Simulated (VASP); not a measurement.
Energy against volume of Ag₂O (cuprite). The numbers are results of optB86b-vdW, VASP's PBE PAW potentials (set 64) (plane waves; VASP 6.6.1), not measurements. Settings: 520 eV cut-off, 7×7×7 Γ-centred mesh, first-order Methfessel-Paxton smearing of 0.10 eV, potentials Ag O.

| V (Å³/atom) | E (eV/atom) |
|---|---|
| 17.325 | -1.04860 |
| 17.861 | -1.05335 |
| 18.396 | -1.04994 |
| 18.932 | -1.03976 |

Q: Fit these four points and predict the energy of the run at 16.789 Å³/atom.

A: A cubic in V^(−2/3), the third-order Birch-Murnaghan form, passes through the four points with V0 = 17.89 Å³/atom and B0 = 81 GPa, and gives -1.0340 eV/atom there. The run gave -1.0340 eV/atom, -0.1 meV/atom from the fit; all five points give B0 = 80 GPa.

The compound is Ag2O in the cuprite structure. It was relaxed first.
